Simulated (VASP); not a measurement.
# Si16O (a cell with a defect) in VASP: molecular dynamics with PBE

Aim: the molecular dynamics of Si16O (a cell with a defect) with PBE.

Everything below comes from runs of VASP 6.6.1. Logs are shortened: lines on timing, memory, paths and dates and some standing lists are left out, and cuts for length are marked.

## 1. The cell of the first run

The cell holds a defect, 17 atoms: a = 7.679 Å, b = 7.679 Å, c = 7.679 Å, α = 60.00°, β = 60.00°, γ = 60.00°.

## 2. Molecular dynamics, PBE, collinear spin, zero start

Input file INCAR:

```
ALGO = Fast
EDIFF = 1E-5
ENCUT = 520
GGA = PE
IBRION = 0
ISIF = 2
ISMEAR = -1
ISPIN = 2
ISYM = 0
KPAR = 2
LANGEVIN_GAMMA = 5 5
LASPH = True
LCHARG = False
LORBIT = 11
LREAL = Auto
LWAVE = False
MAGMOM = 0 0 0 0 0 0 0 0 0 0 0 0 0 0 0 0 0
MDALGO = 3
NBANDS = 53
NCORE = 2
NELM = 150
NELMIN = 4
NSW = 40
POTIM = 1.0
PREC = Accurate
RANDOM_SEED = 346624 0 0
SIGMA = 0.02
TEBEG = 1200.0
TEEND = 1200.0
```

Input file KPOINTS:

```
k-points
0
Gamma
  2 2 2
```

Input file POSCAR:

```
Si16O
1.0
    0.0000000000      5.4300000000      5.4300000000
    5.4300000000      0.0000000000      5.4300000000
    5.4300000000      5.4300000000      0.0000000000
Si O
16 1
Direct
   -0.0095216100     -0.0071395900     -0.0086968300
    0.1159503000      0.1148390800      0.1165362600
    0.0040412100      0.0025952900      0.4927011800
    0.1438650900      0.1446531300      0.5813815900
    0.0039856000      0.4904475200      0.0042441600
    0.1447883600      0.5802166700      0.1443502400
   -0.0308663400      0.5174445600      0.5173020000
    0.1140230200      0.6295268500      0.6308574300
    0.4920369100      0.0026013000      0.0043243000
    0.5808320900      0.1451521900      0.1435702700
    0.5168347300     -0.0290120000      0.5167697200
    0.6300492000      0.1144379000      0.6302845700
    0.5174031900      0.5179883300     -0.0319207300
    0.6307412300      0.6296290700      0.1136567900
    0.4881645100      0.4885440700      0.4878036900
    0.6122573500      0.6144908600      0.6110270800
    0.2972525500      0.2984470700      0.2972753800
```

Potentials or basis: VASP PAW PBE potentials, release 64 (Si, O).

The run is started by

```sh
$ cat potpaw_PBE.64/Si/POTCAR potpaw_PBE.64/O/POTCAR > POTCAR
$ mpirun -np 4 vasp_std > vasp.out
```

OUTCAR:

```text
EDIFF = 1E-5
   ENCUT = 520
   GGA = PE
   IBRION = 0
   ISIF = 2
   ISMEAR = -1
   ISPIN = 2
   ISYM = 0
   LASPH = True
   LORBIT = 11
   LREAL = Auto
   NELM = 150
   NELMIN = 4
   NSW = 40
   POTIM = 1.0
   PREC = Accurate
   TEBEG = 1200.0

 ion  position               nearest neighbor table
   1  0.990  0.993  0.991-   2 2.34  10 2.58   4 2.58   6 2.60
   2  0.116  0.115  0.117-   1 2.34   5 2.36   9 2.36   3 2.37
   3  0.004  0.003  0.493-   4 2.33   8 2.34  12 2.35   2 2.37
   4  0.144  0.145  0.581-  17 1.95   3 2.33   7 2.38  11 2.38   1 2.58
   5  0.004  0.490  0.004-   6 2.33  14 2.34   8 2.34   2 2.36
   6  0.145  0.580  0.144-  17 1.93   5 2.33  13 2.38   7 2.38   1 2.60
   7  0.969  0.517  0.517-  16 2.26   8 2.33   4 2.38   6 2.38  17 2.53
   8  0.114  0.630  0.631-   7 2.33   3 2.34   5 2.34  15 2.36
   9  0.492  0.003  0.004-  10 2.34  14 2.34  12 2.35   2 2.36
  10  0.581  0.145  0.144-  17 1.94   9 2.34  13 2.38  11 2.38   1 2.58
  11  0.517  0.971  0.517-  16 2.26  12 2.32   4 2.38  10 2.38  17 2.52
  12  0.630  0.114  0.630-  11 2.32   3 2.35   9 2.35  15 2.36
  13  0.517  0.518  0.968-  16 2.26  14 2.33  10 2.38   6 2.38  17 2.53
  14  0.631  0.630  0.114-  13 2.33   9 2.34   5 2.34  15 2.36
  15  0.488  0.489  0.488-  16 2.34  14 2.36  12 2.36   8 2.36
  16  0.612  0.614  0.611-  11 2.26   7 2.26  13 2.26  15 2.34
  17  0.297  0.298  0.297-   6 1.93  10 1.94   4 1.95  11 2.52   7 2.53  13 2.53

IMPORTANT INFORMATION: All symmetrisations will be switched off!
NOSYMM: (Re-)initialisation of all symmetry stuff for point group C_1.

----------------------------------------------------------------------------------------

                                     Primitive cell

  volume of cell :     320.2060

  direct lattice vectors                    reciprocal lattice vectors
     0.000000000  5.430000000  5.430000000    -0.092081031  0.092081031  0.092081031
     5.430000000  0.000000000  5.430000000     0.092081031 -0.092081031  0.092081031
     5.430000000  5.430000000  0.000000000     0.092081031  0.092081031 -0.092081031

  length of vectors
     7.679179644  7.679179644  7.679179644     0.159489025  0.159489025  0.159489025

  position of ions in fractional coordinates (direct lattice)
     0.990478390  0.992860410  0.991303170
     0.115950300  0.114839080  0.116536260
     0.004041210  0.002595290  0.492701180
     0.143865090  0.144653130  0.581381590
     0.003985600  0.490447520  0.004244160
     0.144788360  0.580216670  0.144350240
[... 9 lines left out ...]
     0.612257350  0.614490860  0.611027080
     0.297252550  0.298447070  0.297275380

  ion indices of the primitive-cell ions
   primitive index   ion index
                 1           1
                 2           2
                 3           3
                 4           4
                 5           5
                 6           6
[... 9 lines left out ...]
                16          16
                17          17

----------------------------------------------------------------------------------------

 KPOINTS: k-points

Automatic generation of k-mesh.
 Grid dimensions read from file:
 generate k-points for:    2    2    2

 Generating k-lattice:

  Cartesian coordinates                     Fractional coordinates (reciprocal lattice)
    -0.046040516  0.046040516  0.046040516     0.500000000  0.000000000  0.000000000
     0.046040516 -0.046040516  0.046040516     0.000000000  0.500000000  0.000000000
     0.046040516  0.046040516 -0.046040516     0.000000000  0.000000000  0.500000000

  Length of vectors
     0.079744512  0.079744512  0.079744512

  Shift w.r.t. Gamma in fractional coordinates (k-lattice)
     0.000000000  0.000000000  0.000000000

 Subroutine IBZKPT returns following result:
 ===========================================

 Found      8 irreducible k-points:

 Following reciprocal coordinates:
            Coordinates               Weight
  0.000000  0.000000  0.000000      1.000000
  0.500000  0.000000  0.000000      1.000000
  0.000000  0.500000  0.000000      1.000000
  0.000000  0.000000  0.500000      1.000000
  0.500000  0.500000  0.500000      1.000000
  0.500000  0.500000  0.000000      1.000000
[... 27 lines left out ...]
   ISYM   =      0    0-nonsym 1-usesym 2-fastsym
   POTIM  = 1.0000    time-step for ionic-motion
   TEBEG  = 1200.0;   TEEND  =1200.0 temperature during run
   PSTRESS=    0.0 pullay stress
   NELECT =      70.0000    total number of electrons
   NUPDOWN=      -1.0000    fix difference up-down
   EMIN   =  10.00;   EMAX   =-10.00  energy-range for DOS
   EFERMI =   0.00;   METHOD = LEGACY
   ISMEAR =    -1;   SIGMA  =   0.02  broadening in eV -4-tet -1-fermi 0-gaus
   EFERMI_NEDOS =   21; number of points for ismear=-14 and -15
   IALGO  =     68    algorithm
   IMIX   =      4    mixing-type and parameters
     AMIX     =   0.40;   BMIX     =  1.00
     AMIX_MAG =   1.60;   BMIX_MAG =  1.00
  volume/ion in A,a.u.               =      18.84       127.11
  Fermi-wavevector in a.u.,A,eV,Ry     =   0.986199  1.863645 13.232857  0.972588
  Thomas-Fermi vector in A             =   2.117562
   LORBIT       =     11    0 simple, 1 ext, 2 COOP (PROOUT), +10 PAW based schemes
   GGA     = PE    functional components
   LHFCALC =     F    Hartree Fock is set to
   AEXX    =    0.0000 exact exchange contribution
   IVDW    =     0    specifies the selected vdW correction
   LEPSILON=     F    determine dielectric tensor
   LRPA    =     F    only Hartree local field effects (RPA)
 molecular dynamics for ions
 spin polarized calculation
 RMM-DIIS sequential band-by-band and
  energy-cutoff  :      520.00
  volume of cell :      320.21
 maximum number of plane-waves:      8646
 NGX is ok and might be reduce to    60
   NGX = 29   NGY = 29   NGZ = 29

--------------------------------------- Ionic step        1  -------------------------------------------

 number of electron      70.0000000 magnetization      -0.0000037

 number of electron      70.0000000 magnetization       0.0000026

 Free energy of the ion-electron system (eV)
  ---------------------------------------------------
  ext. energy  EPLUGINS =         0.00000000
  ---------------------------------------------------
  free energy    TOTEN  =       -90.49847662 eV

  energy without entropy =      -90.49792153  energy(sigma->0) =      -90.49819907

------------------------ aborting loop because EDIFF is reached ----------------------------------------

  FORCE on cell =-STRESS in cart. coord.  units (eV):
  Direction    XX          YY          ZZ          XY          YZ          ZX
  --------------------------------------------------------------------------------------
  -------------------------------------------------------------------------------------
  Total        6.8482347      6.9129326      6.8343228      0.3112730      0.3657753      0.4673434
  in kB       34.2657098     34.5894312     34.1961007      1.5574803      1.8301873      2.3383915
  external PRESSURE =      34.3504139 kB  Pullay stress =       0.0000000 kB
[... 164 lines left out ...]
  ENERGY OF THE ELECTRON-ION-THERMOSTAT SYSTEM (eV)
  ---------------------------------------------------
% ion-electron   TOTEN  =       -90.440821  see above
  kinetic energy EKIN   =         2.774187
  kin. lattice  EKIN_LAT=         0.000000  (temperature 1262.47 K)
  nose potential ES     =         0.000000
  nose kinetic   EPS    =         0.000000
  ---------------------------------------------------
  total energy   ETOTAL =       -87.666634 eV

[... ionic steps 4 to 37 ...]

--------------------------------------- Ionic step       38  -------------------------------------------

 number of electron      70.0000001 magnetization       0.0000001

 number of electron      70.0000001 magnetization      -0.0000005
[... 121 lines left out ...]
--------------------------------------- Ionic step       40  -------------------------------------------

 number of electron      70.0000001 magnetization      -0.0000007

 Free energy of the ion-electron system (eV)
  ---------------------------------------------------
  ext. energy  EPLUGINS =         0.00000000
  ---------------------------------------------------
  free energy    TOTEN  =       -89.51939524 eV

  energy without entropy =      -89.51223935  energy(sigma->0) =      -89.51581730

 E-fermi :   6.2142     XC(G=0):  -9.5703

 val. band max:        6.2139846820   @ k =   0.0000   0.0000   0.0000
 cond. band min:       6.2149465123   @ k =   0.5000   0.5000   0.5000
 fundamental gap:      0.0009618303
 Fermi energy:         6.2141988314

 spin component 1

 k-point     1 :       0.0000    0.0000    0.0000
  band No.  band energies     occupation
      1     -13.5711      1.00000
      2      -5.7119      1.00000
      3      -4.2317      1.00000
      4      -4.0361      1.00000
      5      -3.7066      1.00000
      6      -3.2378      1.00000
[... 389 lines left out ...]
     46      10.2091      0.00000
     47      10.2739      0.00000
 Fermi energy:         6.2141988314

 spin component 2

 k-point     1 :       0.0000    0.0000    0.0000
  band No.  band energies     occupation
      1     -13.5711      1.00000
      2      -5.7119      1.00000
      3      -4.2317      1.00000
      4      -4.0361      1.00000
      5      -3.7066      1.00000
      6      -3.2378      1.00000
[... 389 lines left out ...]
     46      10.2091      0.00000
     47      10.2739      0.00000
 [bands above 47 left out]

------------------------ aborting loop because EDIFF is reached ----------------------------------------

  FORCE on cell =-STRESS in cart. coord.  units (eV):
  Direction    XX          YY          ZZ          XY          YZ          ZX
  --------------------------------------------------------------------------------------
  -------------------------------------------------------------------------------------
  Total        5.1785267      7.1447873      6.1897505     -1.5709982     -0.3838784      2.1171611
  in kB       25.9111877     35.7495355     30.9709296     -7.8606198     -1.9207676     10.5933911
  external PRESSURE =      30.8772176 kB  Pullay stress =       0.0000000 kB
[... 38 lines left out ...]
  ENERGY OF THE ELECTRON-ION-THERMOSTAT SYSTEM (eV)
  ---------------------------------------------------
% ion-electron   TOTEN  =       -89.519395  see above
  kinetic energy EKIN   =         2.002944
  kin. lattice  EKIN_LAT=         0.000000  (temperature  911.49 K)
  nose potential ES     =         0.000000
  nose kinetic   EPS    =         0.000000
  ---------------------------------------------------
  total energy   ETOTAL =       -87.516451 eV

 total charge

# of ion       s       p       d       tot
------------------------------------------
    1        0.809   0.815   0.000   1.624
    2        0.749   0.941   0.000   1.690
    3        0.752   0.929   0.000   1.680
    4        0.750   0.875   0.000   1.624
    5        0.750   0.959   0.000   1.710
    6        0.735   0.880   0.000   1.615
[... 9 lines left out ...]
   16        0.749   0.961   0.000   1.710
   17        1.597   3.400   0.000   4.997
--------------------------------------------------
tot         13.674  18.171   0.000  31.845

 magnetization (x)

# of ion       s       p       d       tot
------------------------------------------
    1        0.000   0.000   0.000   0.000
    2        0.000  -0.000   0.000  -0.000
    3        0.000   0.000   0.000   0.000
    4        0.000  -0.000   0.000  -0.000
    5        0.000   0.000   0.000   0.000
    6        0.000  -0.000   0.000  -0.000
[... 9 lines left out ...]
   16       -0.000  -0.000   0.000  -0.000
   17       -0.000  -0.000   0.000  -0.000
--------------------------------------------------
tot         -0.000  -0.000   0.000  -0.000
```

Run time: 49 min. Hardware: 4 MPI ranks of Oxide Virtual Turin-like, shared host; peak memory 0.58 GiB.

What came out:

```yaml
Valence_electrons_inside_the_program's_atomic_spheres: Si 1.62, 1.69, 1.68, 1.71, 1.61, 1.72, 1.74, 1.65, 1.66, 1.70, 1.67 (each value once); O 5.00
```

The path:
```tsv
step	potential energy change (eV)	largest force (eV/Å)	pressure (GPa)	volume (Å³)	temperature (K)
1	0.0000	0.0834	3.44	320.21	1219
2	0.0134	0.3996	3.45	320.21	1257
3	0.0577	0.7640	3.47	320.21	1262
4	0.1315	1.1177	3.52	320.21	1217
5	0.2283	1.4393	3.58	320.21	1135
6	0.3450	1.7371	3.66	320.21	1061
7	0.4747	2.0016	3.75	320.21	979
8	0.6098	2.2242	3.84	320.21	893
9	0.7549	2.4283	3.94	320.21	848
10	0.9062	2.5947	4.05	320.21	798
11	1.0587	2.7422	4.16	320.21	703
12	1.2028	2.8688	4.25	320.21	612
13	1.3414	3.0030	4.35	320.21	550
14	1.4635	3.1080	4.43	320.21	477
15	1.5675	3.1675	4.49	320.21	437
16	1.6596	3.1988	4.55	320.21	424
17	1.7352	3.1839	4.57	320.21	414
18	1.7961	3.1250	4.60	320.21	411
19	1.8376	3.0450	4.60	320.21	416
20	1.8681	2.9543	4.59	320.21	424
21	1.8772	2.8318	4.57	320.21	402
22	1.8680	2.7263	4.52	320.21	370
23	1.8485	2.6276	4.47	320.21	369
24	1.8200	2.6288	4.41	320.21	393
25	1.7732	2.6094	4.32	320.21	419
26	1.7190	2.5794	4.23	320.21	431
27	1.6634	2.5461	4.13	320.21	452
28	1.5988	2.4964	4.01	320.21	499
29	1.5294	2.4311	3.89	320.21	536
30	1.4590	2.3588	3.78	320.21	569
31	1.3913	2.2804	3.67	320.21	612
32	1.3256	2.1917	3.57	320.21	641
33	1.2672	2.1028	3.49	320.21	648
34	1.2096	2.0087	3.40	320.21	665
35	1.1560	1.9392	3.32	320.21	691
36	1.1042	1.8805	3.26	320.21	741
37	1.0597	1.8393	3.19	320.21	785
38	1.0235	1.8074	3.14	320.21	801
39	0.9974	1.7810	3.10	320.21	852
40	0.9791	1.7477	3.09	320.21	911
```

Caveat: the k points lie up to 0.50 Å⁻¹ apart.
